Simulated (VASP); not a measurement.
Here is the system:

```
MnSb
1.0
    1.99315    -3.45224     0.00000
    1.99315     3.45224     0.00000
    0.00000     0.00000     5.44658
Mn Sb
2 2
Direct
  0.00000   0.00000   0.50000
  0.00000   0.00000   0.00000
  0.33333   0.66667   0.25000
  0.66667   0.33333   0.75000
```
Starting moments (μB, in the order of the record's atoms Mn Mn Sb Sb): 2.9 2.9 -0.1 -0.1.

Computed with PBEsol GGA, VASP's PBE PAW potentials (set 64) (plane waves; VASP). Run with 520 eV cut-off, 10×10×7 Γ-centred mesh, tetrahedra with Blöchl corrections, potentials Mn_pv Sb.

### Question
The job: MnSb (NiAs type), 4 atoms, PBEsol, static run, 520 eV, 10×10×7 Γ-centred mesh. Roughly how much core time does it take on a busy server core?

### Answer
About 5 core-minutes (one run on a shared machine, a rough figure). It had 56 irreducible k-points, 25 bands, up to 2055 plane waves and 19 electronic steps.

The compound is MnSb in the NiAs type structure. It was relaxed first, which changed the volume by -12 %. The spin order is the one that the start imposed; others were not tried in this run.
